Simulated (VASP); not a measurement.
These are r2SCAN meta-GGA, VASP's PBE PAW potentials (set 64) (plane waves; VASP 6.6.1) values and carry that method's errors.

A VASP calculation is set up with these files.

**POSCAR**
```
SnS2 monolayer
1
    3.6682545389    -0.0000000000     0.0000000000
   -1.8341272694     3.1768018444    -0.0000000000
   -0.0000000000     0.0000000000    20.0919141767
S Sn
2 1
Direct
  0.6666670000   0.3333330000   0.4270988177
  0.3333330000   0.6666670000   0.5729011823
  0.0000000000   1.0000000000   0.5000000000
```

### KPOINTS
```
Automatic
0
G
  12 12 1
```

**INCAR**
```
LCHARG = .FALSE.
ENCUT = 400   ! plane-wave cut-off (eV)
ALGO = Normal   ! blocked Davidson
LWAVE = .FALSE.
NELM = 100
EDIFF = 1E-6
METAGGA = R2SCAN
PREC = Normal
ISMEAR = 0   ! Gaussian
LREAL = .FALSE.
SYSTEM = SnS2 monolayer
NELMIN = 4
LASPH = .TRUE.
LMAXMIX = 4
LORBIT = 11
SIGMA = 0.05   ! width (eV)
LMIXTAU = .TRUE.
LVHAR = .TRUE.
```

POTCAR, in this order: S Sn_d (PBE.64 set). Program: vasp_std. Read from the step before: WAVECAR.

The resulting files:

### OUTCAR
```
 ion  position               nearest neighbor table
   1  0.667  0.333  0.427-   3 2.58   3 2.58   3 2.58
   2  0.333  0.667  0.573-   3 2.58   3 2.58   3 2.58
   3  0.000  0.000  0.500-   1 2.58   2 2.58   1 2.58   2 2.58   1 2.58   2 2.58
  LATTYP: Found a hexagonal cell.
 ALAT       =     3.6682545389
 C/A-ratio  =     5.4772410049
 Subroutine PRICEL returns:
 Original cell was already a primitive cell.
 Subroutine GETGRP returns: Found 12 space group operations
The static configuration has the point symmetry D_3d.
The dynamic configuration has the point symmetry D_3d.
 Subroutine INISYM returns: Found 12 space group operations
 Subroutine IBZKPT returns following result:
 Found     19 irreducible k-points:

 Following reciprocal coordinates:
            Coordinates               Weight
  0.000000  0.000000  0.000000      1.000000
  0.083333 -0.000000  0.000000      6.000000
  0.166667 -0.000000  0.000000      6.000000
  0.250000 -0.000000  0.000000      6.000000
  0.333333 -0.000000  0.000000      6.000000
  0.416667 -0.000000  0.000000      6.000000
  0.500000 -0.000000  0.000000      3.000000
  0.083333  0.083333  0.000000      6.000000
  0.166667  0.083333  0.000000     12.000000
  0.250000  0.083333  0.000000     12.000000
  0.333333  0.083333  0.000000     12.000000
  0.416667  0.083333  0.000000     12.000000
  0.166667  0.166667  0.000000      6.000000
  0.250000  0.166667  0.000000     12.000000
  0.333333  0.166667  0.000000     12.000000
  0.416667  0.166667  0.000000      6.000000
  0.250000  0.250000  0.000000      6.000000
  0.333333  0.250000  0.000000     12.000000
  0.333333  0.333333  0.000000      2.000000
   k-points           NKPTS =     19   k-points in BZ     NKDIM =     19   number of bands    NBANDS=     17
   number of dos      NEDOS =    301   number of ions     NIONS =      3
   total plane-waves  NPLWV =  31752
...
```

### OSZICAR
```
       N       E                     dE             d eps       ncg     rms          rms(c)
DAV:   1    -0.421878302206E+02   -0.42188E+02   -0.26470E-04   867   0.240E-01    0.207E-03
DAV:   2    -0.421878270660E+02    0.31545E-05   -0.94530E-07   755   0.108E-02    0.881E-04
DAV:   3    -0.421878305872E+02   -0.35212E-05   -0.39954E-07   523   0.744E-03    0.678E-04
DAV:   4    -0.421878280159E+02    0.25713E-05   -0.55170E-07   494   0.866E-03    0.390E-04
DAV:   5    -0.421878277315E+02    0.28434E-06   -0.40070E-07   492   0.721E-03
   1 F= -.42187828E+02 E0= -.42187828E+02  d E =-.354006E-15
```

### OUTCAR
```
------------------------ aborting loop because EDIFF is reached ----------------------------------------
  FORCE on cell =-STRESS in cart. coord.  units (eV):
  Direction    XX          YY          ZZ          XY          YZ          ZX
  --------------------------------------------------------------------------------------
  Total       -0.0003536     -0.0003536     -0.0714804     -0.0000000      0.0000000     -0.0000000
  in kB       -0.0024199     -0.0024199     -0.4891325     -0.0000000      0.0000000     -0.0000000
  external PRESSURE =      -0.1646574 kB  Pullay stress =       0.0000000 kB
  volume of cell :      234.14
      direct lattice vectors                 reciprocal lattice vectors
     3.668254539  0.000000000  0.000000000     0.272609218  0.157390994  0.000000000
    -1.834127269  3.176801844  0.000000000     0.000000000  0.314781988  0.000000000
     0.000000000  0.000000000 20.091914177     0.000000000  0.000000000  0.049771266
 POSITION                                       TOTAL-FORCE (eV/Angst)
 -----------------------------------------------------------------------------------
      1.83413      1.05893      8.58123        -0.000000      0.000000      0.021500
     -0.00000      2.11787     11.51068         0.000000      0.000000     -0.021500
      0.00000      0.00000     10.04596        -0.000000      0.000000      0.000000
 -----------------------------------------------------------------------------------
    total drift:                                0.000000      0.000000      0.000000
  FREE ENERGIE OF THE ION-ELECTRON SYSTEM (eV)
  ---------------------------------------------------
  free  energy   TOTEN  =       -42.1878277315 eV

  energy  without entropy=      -42.1878277315  energy(sigma->0) =      -42.18782773

 total charge

# of ion       s       p       d       tot
------------------------------------------
    1        1.350   2.366   0.000   3.716
    2        1.350   2.366   0.000   3.716
    3        0.976   1.068  10.152  12.196
--------------------------------------------------
tot          3.676   5.800  10.152  19.628
```
(Selected blocks of OUTCAR.)

The cell is a sheet with vacuum, built from SnS2 (1T layered).
